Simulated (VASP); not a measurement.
# Nb2SnC with r2SCAN: from relaxation to properties, part 2 of 4

Wanted: the relaxed cell of Nb2SnC and its properties. The start is a computed cell from the Materials Project.

VASP 6.6.1; r2SCAN; plane waves and PAW (Nb_sv, Sn_d, C).

Still holding for the runs below: The k-mesh is coarse for a metal.

So far. Step 2 (Relaxing cell and atoms (r2SCAN)): It ends with a largest force of 0.002 eV/Å and a pressure of 0.04 GPa. The relaxed cell has a = 3.273, c = 13.691 Å (conventional setting).

**3. Second relaxation**

A relaxation keeps the plane waves of the cell it began with, so it is repeated from the new cell, on a basis made for it.

INCAR

```
SYSTEM = Nb2SnC
PREC = Accurate
ENCUT = 520
EDIFF = 1E-06
NELM = 100
ISMEAR = 0
SIGMA = 0.05
LREAL = .FALSE.
ALGO = Normal
METAGGA = R2SCAN
LASPH = .TRUE.
NBANDS = 54
LORBIT = 11
LWAVE = .FALSE.
LCHARG = .FALSE.
KPAR = 4
IBRION = 2
NSW = 60
ISIF = 3
EDIFFG = -0.01
```

POSCAR

```
Nb2SnC
1.0
    3.2728173604      0.0000000000      0.0000000000
   -1.6364086802      2.8343429761      0.0000000000
    0.0000000000      0.0000000000     13.6906542537
Nb Sn C
4 2 2
Direct
    0.3333333300      0.6666666700      0.0828976602
    0.3333333300      0.6666666700      0.4171023398
    0.6666666700      0.3333333300      0.5828976602
    0.6666666700      0.3333333300      0.9171023398
    0.3333333300      0.6666666700      0.7500000000
    0.6666666700      0.3333333300      0.2500000000
    0.0000000000      0.0000000000      0.0000000000
    0.0000000000      0.0000000000      0.5000000000
```

KPOINTS

```
Automatic mesh
0
Gamma
7 7 2
0 0 0
```

Potentials, in the order of the species: Nb_sv, Sn_d and C (PBE family, release 64).

Started as:

```bash
$ mpirun -np 4 vasp_std
```

The program printed:

```text
[banner, memory and clock lines left out]
running    4 mpi-ranks, on    1 nodes
 distrk:  each k-point on    1 cores,    4 groups
 distr:  one band on    1 cores,    1 groups

 POSCAR found type information on POSCAR NbSnC
 POSCAR found :  3 types and       8 ions
 [... a notice as in an earlier step ...]

 LDA part: xc-table for (None), standard interpolation
 POSCAR, INCAR and KPOINTS ok, starting setup
 FFT: planning ... GRIDC
 FFT: planning ... GRID_SOFT
 FFT: planning ... GRID
 WAVECAR not read
 entering main loop
       N       E                     dE             d eps       ncg     rms          rms(c)
DAV:   1     0.129568591684E+04    0.12957E+04   -0.44201E+04  1812   0.231E+03
DAV:   2     0.348671460649E+02   -0.12608E+04   -0.12276E+04  1752   0.804E+02
DAV:   3    -0.184293836666E+03   -0.21916E+03   -0.21231E+03  2366   0.281E+02
DAV:   4    -0.208501665227E+03   -0.24208E+02   -0.23829E+02  2624   0.839E+01
DAV:   5    -0.210673371465E+03   -0.21717E+01   -0.21575E+01  3168   0.210E+01    0.249E+01
DAV:   6    -0.172018719527E+03    0.38655E+02   -0.47931E+01  2456   0.407E+01    0.569E+00
DAV:   7    -0.172650370989E+03   -0.63165E+00   -0.39327E+00  2400   0.896E+00    0.295E+00
DAV:   8    -0.172697048516E+03   -0.46678E-01   -0.48701E-01  2848   0.330E+00    0.110E+00
DAV:   9    -0.172704468823E+03   -0.74203E-02   -0.56493E-02  2560   0.122E+00    0.440E-01
DAV:  10    -0.172707659134E+03   -0.31903E-02   -0.18833E-02  2848   0.602E-01    0.161E-01
DAV:  11    -0.172707724273E+03   -0.65139E-04   -0.20969E-03  2624   0.227E-01    0.678E-02
DAV:  12    -0.172707771359E+03   -0.47086E-04   -0.22782E-04  2800   0.838E-02    0.155E-02
DAV:  13    -0.172707765969E+03    0.53899E-05   -0.24099E-05  2272   0.234E-02    0.614E-03
DAV:  14    -0.172707764000E+03    0.19685E-05   -0.40195E-06  1792   0.102E-02    0.220E-03
DAV:  15    -0.172707763545E+03    0.45560E-06   -0.32651E-07  1328   0.417E-03
   1 F= -.17270776E+03 E0= -.17270720E+03  d E =-.172708E+03
 curvature:   0.00 expect dE= 0.000E+00 dE for cont linesearch  0.000E+00
 trial: gam= 0.00000 g(F)=  0.116E-05 g(S)=  0.268E-04 ort = 0.000E+00 (trialstep = 0.100E+01)
 search vector abs. value=  0.279E-04
 reached required accuracy - stopping structural energy minimisation
```

Elapsed: 91 s, on 4 MPI ranks of Intel Xeon Platinum 8488C (Sapphire Rapids), shared host; peak memory 1.2 GiB; 5.8 min of CPU time.

OUTCAR, selected parts (step 3):

```text
  LATTYP: Found a hexagonal cell.
 ALAT       =     3.2728173604
 C/A-ratio  =     4.1831403180

 Found     16 irreducible k-points:

   ENCUT  =  520.0 eV  38.22 Ry    6.18 a.u.   6.09  6.09 25.46*2*pi/ulx,y,z

   NELECT =      88.0000    total number of electrons

 E-fermi :  11.6018

 k-point     1 :       0.0000    0.0000    0.0000
  band No.  band energies     occupation
    ...
     40      10.6483      2.00000
     41      10.6672      2.00000
     42      10.6672      2.00000
     43      11.0130      2.00000
     44      11.2879      2.00000
     45      12.0638      0.00000
     46      12.0638      0.00000
     47      12.3531      0.00000
     48      12.3531      0.00000
     49      13.6130      0.00000
    ...

 k-point     2 :       0.1429    0.0000    0.0000
  band No.  band energies     occupation
    ...
     41      10.7655      2.00000
     42      10.8601      2.00000
     43      10.9496      2.00000
     44      11.1071      2.00000
     45      11.2757      2.00000
     46      11.9886      0.00000
     47      11.9886      0.00000
     48      12.3650      0.00000
     49      13.7094      0.00000
     50      13.7266      0.00000
    ...

  Total        0.0470854      0.0470854      0.0014058      0.0000000      0.0000000      0.0000000
  in kB        0.5940165      0.5940165      0.0177358      0.0000000      0.0000000      0.0000000
  external PRESSURE =       0.4019229 kB  Pullay stress =       0.0000000 kB

  energy-cutoff  :      520.00
  volume of cell :      127.00
      direct lattice vectors                 reciprocal lattice vectors
     3.272817360  0.000000000  0.000000000     0.305547145  0.176407726  0.000000000
    -1.636408680  2.834342976  0.000000000     0.000000000  0.352815453  0.000000000
     0.000000000  0.000000000 13.690654254     0.000000000  0.000000000  0.073042528

 POSITION                                       TOTAL-FORCE (eV/Angst)
 -----------------------------------------------------------------------------------
     -0.00000      1.88956      1.13492        -0.000000      0.000000      0.002449
     -0.00000      1.88956      5.71040         0.000000      0.000000     -0.002449
      1.63641      0.94478      7.98025         0.000000     -0.000000      0.002449
      1.63641      0.94478     12.55573        -0.000000     -0.000000     -0.002449
     -0.00000      1.88956     10.26799         0.000000      0.000000      0.000000
      1.63641      0.94478      3.42266         0.000000      0.000000      0.000000
      0.00000      0.00000      0.00000         0.000000      0.000000      0.000000
      0.00000      0.00000      6.84533         0.000000      0.000000      0.000000
 -----------------------------------------------------------------------------------
    total drift:                               -0.000024      0.000014     -0.000000

  FREE ENERGIE OF THE ION-ELECTRON SYSTEM (eV)
  ---------------------------------------------------
  free  energy   TOTEN  =      -172.7077635447 eV

  energy  without entropy=     -172.7066459424  energy(sigma->0) =     -172.70720474

 total charge
# of ion       s       p       d       tot
------------------------------------------
    1        2.156   6.033   2.466  10.656
    2        2.156   6.033   2.466  10.656
    3        2.156   6.033   2.466  10.656
    4        2.156   6.033   2.466  10.656
    5        1.138   1.332  10.012  12.482
    6        1.138   1.332  10.012  12.482
    7        0.896   1.523   0.000   2.418
    8        0.896   1.523   0.000   2.418
--------------------------------------------------
tot         12.692  29.843  29.887  72.422

[... 6 parts as in an earlier step ...]

[... 6 further parts left out ...]
```

CONTCAR:

```
Nb2SnC
   1.00000000000000
     3.2728173603999999    0.0000000000000000    0.0000000000000000
    -1.6364086802000000    2.8343429760999999    0.0000000000000000
     0.0000000000000000    0.0000000000000000   13.6906542537000000
  Nb              Sn              C
     4     2     2
Direct
     0.3333333300000021    0.6666666699999979    0.0828976601999969
     0.3333333300000021    0.6666666699999979    0.4171023398000031
     0.6666666699999979    0.3333333300000021    0.5828976601999969
     0.6666666699999979    0.3333333300000021    0.9171023398000031
     0.3333333300000021    0.6666666699999979    0.7500000000000000
     0.6666666699999979    0.3333333300000021    0.2500000000000000
     0.0000000000000000    0.0000000000000000    0.0000000000000000
     0.0000000000000000    0.0000000000000000    0.5000000000000000
```

Little changed from the start: no atom moved by 0.005 Å and no cell edge by 0.1 %.

Numbers from this step:

* free energy (TOTEN): -172.7078 eV
* energy at zero smearing: -172.7072 eV
* pressure: 0.04019 GPa
* SCF cycles over all ionic steps: 15

It ends with a largest force of 0.002 eV/Å and a pressure of 0.04 GPa. The volume moved by under 0.01 %: the run met its threshold at the first step.

**4. Single point with fields (r2SCAN)**

A single point on the relaxed cell gives a clean self-consistent state, with density, ELF and potential written out.

Changes to INCAR since step 3:

```diff
@@ -14,7 +14,5 @@
 LWAVE = .FALSE.
-LCHARG = .FALSE.
-KPAR = 4
-IBRION = 2
-NSW = 60
-ISIF = 3
-EDIFFG = -0.01
+LCHARG = .TRUE.
+ISIF = 2
+LELF = .TRUE.
+LVHAR = .TRUE.
```

POSCAR is that of step 3.

KPOINTS is that of step 3.

Started as:

```bash
$ mpirun -np 4 vasp_std
```

The program printed:

```text
[banner, memory and clock lines left out]
running    4 mpi-ranks, on    1 nodes
 distrk:  each k-point on    4 cores,    1 groups
 distr:  one band on    1 cores,    4 groups

 POSCAR found type information on POSCAR NbSnC
 POSCAR found :  3 types and       8 ions
 [... a notice as in an earlier step ...]

 LDA part: xc-table for (None), standard interpolation
|                                                                             |
|           W    W    AA    RRRRR   N    N  II  N    N   GGGG   !!!           |
|           W    W   A  A   R    R  NN   N  II  NN   N  G    G  !!!           |
|           W    W  A    A  R    R  N N  N  II  N N  N  G       !!!           |
|           W WW W  AAAAAA  RRRRR   N  N N  II  N  N N  G  GGG   !            |
|           WW  WW  A    A  R   R   N   NN  II  N   NN  G    G                |
|           W    W  A    A  R    R  N    N  II  N    N   GGGG   !!!           |
|                                                                             |
|     The number of bands has been changed from the values supplied in        |
|     The orbitals not found in the WAVECAR file will be initialized with     |
|     random numbers, which is usually adequate. For correlated               |
|     calculations, however, you should redo the groundstate calculation.     |
|     I found NBANDS = 54. Now, NBANDS = 56.                                  |
|                                                                             |

 POSCAR, INCAR and KPOINTS ok, starting setup
 FFT: planning ... GRIDC
 FFT: planning ... GRID_SOFT
 FFT: planning ... GRID
 WAVECAR not read
 entering main loop
       N       E                     dE             d eps       ncg     rms          rms(c)
DAV:   1     0.127901117150E+04    0.12790E+04   -0.44174E+04  1920   0.223E+03
DAV:   2     0.267068395517E+02   -0.12523E+04   -0.12117E+04  1808   0.789E+02
DAV:   3    -0.186361137323E+03   -0.21307E+03   -0.20516E+03  2504   0.269E+02
DAV:   4    -0.208664868850E+03   -0.22304E+02   -0.21912E+02  2640   0.796E+01
DAV:   5    -0.210688660505E+03   -0.20238E+01   -0.20137E+01  3320   0.202E+01    0.250E+01
DAV:   6    -0.172036207830E+03    0.38652E+02   -0.44227E+01  2528   0.393E+01    0.563E+00
DAV:   7    -0.172647762825E+03   -0.61155E+00   -0.37392E+00  2456   0.866E+00    0.296E+00
DAV:   8    -0.172696467609E+03   -0.48705E-01   -0.43648E-01  2912   0.310E+00    0.109E+00
DAV:   9    -0.172704458321E+03   -0.79907E-02   -0.52561E-02  2672   0.119E+00    0.441E-01
DAV:  10    -0.172707659754E+03   -0.32014E-02   -0.17152E-02  2984   0.572E-01    0.164E-01
DAV:  11    -0.172707724149E+03   -0.64396E-04   -0.18749E-03  2672   0.212E-01    0.681E-02
DAV:  12    -0.172707772503E+03   -0.48354E-04   -0.22152E-04  2864   0.795E-02    0.175E-02
DAV:  13    -0.172707765824E+03    0.66792E-05   -0.25133E-05  2264   0.242E-02    0.606E-03
DAV:  14    -0.172707764230E+03    0.15941E-05   -0.41204E-06  1864   0.963E-03    0.225E-03
DAV:  15    -0.172707763584E+03    0.64581E-06   -0.33995E-07  1360   0.445E-03
   1 F= -.17270776E+03 E0= -.17270720E+03  d E =-.111764E-02
```

Run time: 1.7 min. Hardware: 4 MPI ranks; peak memory 0.7 GiB.

OUTCAR, selected parts (step 4):

```text
 Found     16 irreducible k-points:

   k-points           NKPTS =     16   k-points in BZ     NKDIM =     16   number of bands    NBANDS=     56

   NELECT =      88.0000    total number of electrons

 E-fermi :  11.6018

  Total        0.0457705      0.0457705      0.0005666     -0.0000000      0.0000000      0.0000000
  in kB        0.5774279      0.5774279      0.0071480     -0.0000000      0.0000000      0.0000000
  external PRESSURE =       0.3873346 kB  Pullay stress =       0.0000000 kB

 POSITION                                       TOTAL-FORCE (eV/Angst)
 -----------------------------------------------------------------------------------
     -0.00000      1.88956      1.13492         0.000000     -0.000000      0.002252
     -0.00000      1.88956      5.71040        -0.000000      0.000000     -0.002252
      1.63641      0.94478      7.98025        -0.000000     -0.000000      0.002252
      1.63641      0.94478     12.55573        -0.000000     -0.000000     -0.002252
     -0.00000      1.88956     10.26799         0.000000     -0.000000      0.000000
      1.63641      0.94478      3.42266        -0.000000     -0.000000      0.000000
      0.00000      0.00000      0.00000         0.000000     -0.000000      0.000000
      0.00000      0.00000      6.84533         0.000000     -0.000000      0.000000
 -----------------------------------------------------------------------------------
    total drift:                               -0.000024      0.000014     -0.000000

  FREE ENERGIE OF THE ION-ELECTRON SYSTEM (eV)
  ---------------------------------------------------
  free  energy   TOTEN  =      -172.7077635842 eV

  energy  without entropy=     -172.7066459453  energy(sigma->0) =     -172.70720476

[... 16 parts as in an earlier step ...]
```

Numbers from this step:

```yaml
scf_cycles: 15
bands: 56
pressure: 0.03873 GPa
```

Valence electrons inside each PAW sphere by angular momentum. Sphere charges, by row:

```csv
atom,s (e),p (e),d (e),tot (e)
Nb1,2.156,6.033,2.466,10.66
Nb2,2.156,6.033,2.466,10.66
Nb3,2.156,6.033,2.466,10.66
Nb4,2.156,6.033,2.466,10.66
Sn5,1.138,1.332,10.01,12.48
Sn6,1.138,1.332,10.01,12.48
C7,0.896,1.523,0,2.418
C8,0.896,1.523,0,2.418
```

Electrostatic potential energy in the ac plane at fractional y = 0.333, with atoms of Nb and Sn within 0.2 Å of it. With pseudopotentials it is smooth inside the atoms' cores, unlike the true potential.

Ten even steps from '0' (-77 eV) to '9' (1 eV), each cell a mean:
```
99999998754445678
89999985310000246
99999986421011357
99999999877667889
99999999999999999
88777899999999999
98878899999999999
99999999999999999
99999998764445678
89999985310000246
99999986421011357
99999999877667889
99989999999999999
88777889999999999
98878899999999999
99999999999999999
99999998754334679
89999985200000036
99999986310000147
99999999877667899
99999999999999999
88777889999999999
98778899999999999
99999999999999999
```
Columns run along a (3.3 Å; values clipped at the 3rd and 97th percentile), rows up along c (13.7 Å). Atoms in or near the plane, at fractional coordinates: Nb at (0.67, 0.58), Nb at (0.67, 0.92), Sn at (0.67, 0.25).

ELF in the ac plane at fractional y = 0.333, with atoms of Nb and Sn within 0.2 Å of it. It is the smooth field of the valence electrons, not physical close to the nuclei.

Ten even steps from '_' (0.08) to '@' (0.71), each cell a mean:
```
==**%%%%##**--::--++**####**++--::
..::====--..::**@@@@@@@@@@@@@@%%==
....::--::....++%%@@@@@@@@@@@@##--
--==++++++==::::::--======----::::
++++++++++++++====--::::::::--====
==================++++++++++++====
==================++========++====
++++++++++++++==::::........::--==
..--==++==::..::==**########++--..
....::--::__::**@@@@@@%%%%@@@@%%++
::--++**++::::==##@@@@@@@@@@@@**--
++##%%%%%%##++--::----====--::::--
================--::::::::::----==
..::------::......::--------::....
..::------::....::--++++++==--....
--::......::--++**##########**++==
++====--==++++++++++======++++++++
==--======--==++--..__..____..==++
==============++==::........--==++
++==------==++++****************++
............::--++**########**==::
..::--==--::......::======--::..__
::::------::::::::::--------::::..
************++==--::........::--++
```
Columns run along a (3.3 Å), rows up along c (13.7 Å). Atoms in or near the plane, at fractional coordinates: Nb at (0.67, 0.58), Nb at (0.67, 0.92), Sn at (0.67, 0.25).

Valence density in the ac plane at fractional y = 0.333, with atoms of Nb and Sn within 0.2 Å of it. It is the smooth field of the valence electrons, not physical close to the nuclei.

Ten steps, logarithmic in the rise over the least value, from '0' (0.16 × 1e0 e/Å³) to '9' (9.87 × 1e0 e/Å³), each cell a mean:
```
22222223456665533
21111235688988764
20000124678888753
00000011234444321
11111111000000001
22333221100000011
22332211000000011
11111110001111000
10000012456665432
21000135688888764
22222234678888754
23333222334444332
23333322110000112
23444321000000011
22333211000000001
00000001111111111
10000012356665432
21000124689999864
21000124678998753
10000012234444321
11111111111111100
23343321000000001
23343321100000011
23333322111111112
```
Columns run along a (3.3 Å), rows up along c (13.7 Å). Atoms in or near the plane, at fractional coordinates: Nb at (0.67, 0.58), Nb at (0.67, 0.92), Sn at (0.67, 0.25).

In this run the pressure is 0.04 GPa, small enough to go on.

[end of part 2 of 4]

[Lines on the potential files, build, host, timing and source positions are cut from VASP's logs without a mark.]

[Logs are printed without paths, hosts, clocks, repeated set-up lines and the standing remarks that a program may print on its own settings, such as how far it seeks lower states.]

[Hosts, paths, dates, database ids (printed as entryN), source tags and the programs' standing remarks are cut or masked in the printed files.]

[A measured line is paired with the nearest computed mode of its activity, which favours agreement.]

[In band tables of VASP the shares of atoms and orbitals are scaled to a sum of 1 inside the atoms' spheres.]
